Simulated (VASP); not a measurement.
Calculation: RPBE GGA, VASP's PBE PAW potentials (set 64) (plane waves; VASP).

A VASP calculation is set up with these files.

### INCAR
```
ALGO = Normal
EDIFF = 1E-7
EDIFFG = -0.01
ENCUT = 520
GGA = RP
IBRION = 2
ISIF = 4
ISMEAR = 1
LASPH = .True.
LCHARG = .False.
LMAXMIX = 4
LREAL = .False.
LWAVE = .False.
NELM = 100
NSW = 30
PREC = Accurate
SIGMA = 0.1
SYSTEM = TiSe2
```

**POSCAR**
```
TiSe2
1
    1.7544659958    -3.0388243165     0.0000000000
    1.7544659958     3.0388243165     0.0000000000
    0.0000000000     0.0000000000     7.5410297876
Ti Se
1 2
Direct
  0.0000000000   0.0000000000   0.0000000000
  0.3333330000   0.6666670000   0.2016253677
  0.6666670000   0.3333330000   0.7983746323
```

### KPOINTS
```
Automatic mesh
0
G
10 10 4
0 0 0
```

POTCAR, in this order: Ti_sv Se (PBE.64 set). Program: vasp_std.

The resulting files:

File OSZICAR:
```
...
DAV:   4    -0.201034825588E+02   -0.50590E+00   -0.50572E+00  1936   0.172E+01
DAV:   5    -0.201301990853E+02   -0.26717E-01   -0.26715E-01  2624   0.300E+00    0.127E+01
DAV:   6    -0.185311208803E+02    0.15991E+01   -0.41839E+01  2168   0.487E+01    0.109E+01
DAV:   7    -0.174444995124E+02    0.10866E+01   -0.25460E+01  2216   0.344E+01    0.504E+00
DAV:   8    -0.172220867851E+02    0.22241E+00   -0.46482E+00  1984   0.162E+01    0.239E+00
DAV:   9    -0.171490432441E+02    0.73044E-01   -0.59577E-01  2056   0.586E+00    0.486E-01
DAV:  10    -0.171508114430E+02   -0.17682E-02   -0.25469E-02  2024   0.127E+00    0.200E-01
DAV:  11    -0.171516417337E+02   -0.83029E-03   -0.17042E-02  2104   0.924E-01    0.210E-01
DAV:  12    -0.171508579844E+02    0.78375E-03   -0.43602E-03  2088   0.466E-01    0.526E-02
DAV:  13    -0.171508670113E+02   -0.90270E-05   -0.16772E-04  1672   0.107E-01    0.291E-02
DAV:  14    -0.171508586867E+02    0.83247E-05   -0.20103E-04  2424   0.843E-02    0.100E-02
DAV:  15    -0.171508591738E+02   -0.48713E-06   -0.63082E-06  1608   0.249E-02    0.664E-03
DAV:  16    -0.171508594375E+02   -0.26371E-06   -0.14540E-06  2112   0.906E-03    0.271E-03
DAV:  17    -0.171508593821E+02    0.55453E-07   -0.20981E-07  1152   0.319E-03
   1 F= -.17150859E+02 E0= -.17150726E+02  d E =-.171509E+02
       N       E                     dE             d eps       ncg     rms          rms(c)
DAV:   1    -0.171752923168E+02   -0.24433E-01   -0.18362E+00  1600   0.713E+00    0.552E-01
DAV:   2    -0.171808863688E+02   -0.55941E-02   -0.99706E-02  1632   0.209E+00    0.417E-01
DAV:   3    -0.171799217054E+02    0.96466E-03   -0.14616E-02  2232   0.968E-01    0.198E-01
DAV:   4    -0.171796554200E+02    0.26629E-03   -0.24954E-03  1960   0.306E-01    0.142E-01
DAV:   5    -0.171796066970E+02    0.48723E-04   -0.53165E-04  1808   0.189E-01    0.326E-02
DAV:   6    -0.171796040445E+02    0.26524E-05   -0.33343E-05  1760   0.550E-02    0.973E-03
DAV:   7    -0.171796036973E+02    0.34726E-06   -0.12512E-06  2520   0.112E-02    0.457E-03
DAV:   8    -0.171796033995E+02    0.29775E-06   -0.72347E-07  1696   0.571E-03    0.751E-04
DAV:   9    -0.171796033827E+02    0.16837E-07   -0.70001E-08   944   0.193E-03
   2 F= -.17179603E+02 E0= -.17179547E+02  d E =-.287440E-01
       N       E                     dE             d eps       ncg     rms          rms(c)
DAV:   1    -0.171838701426E+02   -0.42667E-02   -0.21535E+00  1600   0.772E+00    0.585E-01
DAV:   2    -0.171906613832E+02   -0.67912E-02   -0.11034E-01  1624   0.215E+00    0.425E-01
DAV:   3    -0.171897223762E+02    0.93901E-03   -0.16540E-02  2288   0.999E-01    0.214E-01
DAV:   4    -0.171893307258E+02    0.39165E-03   -0.33714E-03  2024   0.353E-01    0.152E-01
DAV:   5    -0.171892705802E+02    0.60146E-04   -0.64368E-04  1728   0.203E-01    0.374E-02
DAV:   6    -0.171892685415E+02    0.20387E-05   -0.47176E-05  1872   0.643E-02    0.116E-02
DAV:   7    -0.171892681316E+02    0.40997E-06   -0.17702E-06  2560   0.137E-02    0.563E-03
DAV:   8    -0.171892678177E+02    0.31383E-06   -0.98877E-07  1712   0.680E-03    0.849E-04
DAV:   9    -0.171892677804E+02    0.37325E-07   -0.97721E-08   904   0.225E-03
   3 F= -.17189268E+02 E0= -.17188736E+02  d E =-.384084E-01
       N       E                     dE             d eps       ncg     rms          rms(c)
DAV:   1    -0.172393889098E+02   -0.50121E-01   -0.22383E+00  1600   0.164E+01    0.130E+00
DAV:   2    -0.172263457802E+02    0.13043E-01   -0.43992E-01  1848   0.468E+00    0.120E+00
DAV:   3    -0.172082959168E+02    0.18050E-01   -0.20927E-01  2200   0.321E+00    0.518E-01
DAV:   4    -0.172012809256E+02    0.70150E-02   -0.33586E-02  1928   0.121E+00    0.134E-01
DAV:   5    -0.172011322542E+02    0.14867E-03   -0.15926E-03  1768   0.331E-01    0.471E-02
DAV:   6    -0.172011060689E+02    0.26185E-04   -0.16887E-04  2216   0.983E-02    0.224E-02
DAV:   7    -0.172011097549E+02   -0.36859E-05   -0.30582E-05  1704   0.562E-02    0.647E-03
DAV:   8    -0.172011124902E+02   -0.27354E-05   -0.11204E-05  1888   0.257E-02    0.359E-03
DAV:   9    -0.172011133311E+02   -0.84088E-06   -0.11305E-06  1856   0.103E-02    0.986E-04
DAV:  10    -0.172011135614E+02   -0.23025E-06   -0.22355E-07  1632   0.453E-03    0.304E-04
DAV:  11    -0.172011135981E+02   -0.36718E-07   -0.21912E-08   872   0.131E-03
   4 F= -.17201114E+02 E0= -.17201085E+02  d E =-.118458E-01
       N       E                     dE             d eps       ncg     rms          rms(c)
DAV:   1    -0.172613402346E+02   -0.60227E-01   -0.31875E+00  1600   0.196E+01    0.154E+00
DAV:   2    -0.172385352988E+02    0.22805E-01   -0.55396E-01  1752   0.530E+00    0.132E+00
DAV:   3    -0.172173124699E+02    0.21223E-01   -0.26708E-01  2184   0.363E+00    0.618E-01
DAV:   4    -0.172073760075E+02    0.99365E-02   -0.48545E-02  1952   0.138E+00    0.158E-01
DAV:   5    -0.172072231861E+02    0.15282E-03   -0.23259E-03  1752   0.383E-01    0.588E-02
DAV:   6    -0.172072006254E+02    0.22561E-04   -0.23646E-04  2144   0.118E-01    0.272E-02
DAV:   7    -0.172072142828E+02   -0.13657E-04   -0.40721E-05  1720   0.643E-02    0.786E-03
DAV:   8    -0.172072192942E+02   -0.50113E-05   -0.16058E-05  1720   0.309E-02    0.429E-03
DAV:   9    -0.172072206921E+02   -0.13980E-05   -0.18495E-06  1992   0.127E-02    0.106E-03
DAV:  10    -0.172072209713E+02   -0.27914E-06   -0.26362E-07  1608   0.484E-03    0.380E-04
DAV:  11    -0.172072210224E+02   -0.51126E-07   -0.26247E-08   864   0.146E-03
   5 F= -.17207221E+02 E0= -.17207036E+02  d E =-.179532E-01
       N       E                     dE             d eps       ncg     rms          rms(c)
DAV:   1    -0.172085303442E+02   -0.13094E-02   -0.70399E-02  1600   0.290E+00    0.233E-01
DAV:   2    -0.172080409623E+02    0.48938E-03   -0.13134E-02  1760   0.825E-01    0.198E-01
DAV:   3    -0.172075240744E+02    0.51689E-03   -0.59151E-03  2224   0.544E-01    0.894E-02
DAV:   4    -0.172073150113E+02    0.20906E-03   -0.96208E-04  1928   0.197E-01    0.230E-02
DAV:   5    -0.172073134834E+02    0.15279E-05   -0.46448E-05  1744   0.557E-02    0.806E-03
DAV:   6    -0.172073135263E+02   -0.42888E-07   -0.48586E-06  2208   0.168E-02    0.384E-03
DAV:   7    -0.172073140026E+02   -0.47634E-06   -0.10078E-06  1680   0.102E-02    0.986E-04
DAV:   8    -0.172073141455E+02   -0.14290E-06   -0.30640E-07  1632   0.443E-03    0.622E-04
DAV:   9    -0.172073141893E+02   -0.43773E-07   -0.40811E-08   904   0.193E-03
   6 F= -.17207314E+02 E0= -.17207104E+02  d E =-.180464E-01
       N       E                     dE             d eps       ncg     rms          rms(c)
DAV:   1    -0.172073967466E+02   -0.82601E-04   -0.51358E-03  1600   0.783E-01    0.632E-02
DAV:   2    -0.172073616401E+02    0.35106E-04   -0.96937E-04  1776   0.225E-01    0.537E-02
DAV:   3    -0.172073228560E+02    0.38784E-04   -0.43344E-04  2192   0.147E-01    0.241E-02
DAV:   4    -0.172073078124E+02    0.15044E-04   -0.69568E-05  1928   0.525E-02    0.619E-03
DAV:   5    -0.172073076222E+02    0.19024E-06   -0.32838E-06  1744   0.147E-02    0.215E-03
DAV:   6    -0.172073076381E+02   -0.15869E-07   -0.34189E-07  1904   0.447E-03
   7 F= -.17207308E+02 E0= -.17207092E+02  d E =-.180399E-01
       N       E                     dE             d eps       ncg     rms          rms(c)
DAV:   1    -0.172073860306E+02   -0.78408E-04   -0.39494E-03  1664   0.721E-01    0.517E-02
DAV:   2    -0.172073588929E+02    0.27138E-04   -0.60249E-04  1656   0.168E-01    0.413E-02
DAV:   3    -0.172073379932E+02    0.20900E-04   -0.29908E-04  2128   0.123E-01    0.235E-02
DAV:   4    -0.172073259476E+02    0.12046E-04   -0.37342E-05  2032   0.426E-02    0.465E-03
DAV:   5    -0.172073256027E+02    0.34496E-06   -0.21448E-06  1968   0.111E-02    0.230E-03
DAV:   6    -0.172073255425E+02    0.60168E-07   -0.16081E-07  1312   0.342E-03
   8 F= -.17207326E+02 E0= -.17207121E+02  d E =-.179044E-04
```

### OUTCAR
```
------------------------ aborting loop because EDIFF is reached ----------------------------------------
  FORCE on cell =-STRESS in cart. coord.  units (eV):
  Direction    XX          YY          ZZ          XY          YZ          ZX
  --------------------------------------------------------------------------------------
  Total        0.2532612      0.2532613      0.2463383      0.0000000      0.0000000      0.0000000
  in kB        5.0462425      5.0462428      4.9083022      0.0000000      0.0000000      0.0000000
  external PRESSURE =       5.0002625 kB  Pullay stress =       0.0000000 kB
  volume of cell :       80.41
      direct lattice vectors                 reciprocal lattice vectors
     1.787658210 -3.096314945 -0.000000000     0.279695524 -0.161482281  0.000000000
     1.787658210  3.096314945  0.000000000     0.279695524  0.161482281 -0.000000000
    -0.000000000  0.000000000  7.263594443    -0.000000000 -0.000000000  0.137672885
  FREE ENERGIE OF THE ION-ELECTRON SYSTEM (eV)
  ---------------------------------------------------
  free  energy   TOTEN  =       -17.2073255425 eV

  energy  without entropy=      -17.2067130934  energy(sigma->0) =      -17.20712139

 reached required accuracy - stopping structural energy minimisation
```
(Selected blocks of OUTCAR.)

CONTCAR:
```
TiSe2
   1.00000000000000
     1.7876582103005538   -3.0963149452844765   -0.0000000000000000
     1.7876582103005538    3.0963149452844765    0.0000000000000000
    -0.0000000000000000    0.0000000000000000    7.2635944429242656
  Ti              Se
     1     2
Direct
     1.0000000000000000    1.0000000000000000    1.0000000000000000
     0.3333330000000032    0.6666669999999968    0.2134672152878344
     0.6666669999999968    0.3333330000000032    0.7865327847121657
```

Without a dispersion term in the relaxation, distances and binding between the weakly bound layers, chains or molecules are unreliable, and so is what depends on them.

The compound is TiSe2 in the 1T layered structure. This cell is one point of a volume scan, at 0.94 of the reference volume. Symmetry was kept, so distortions that lower it aren't found.
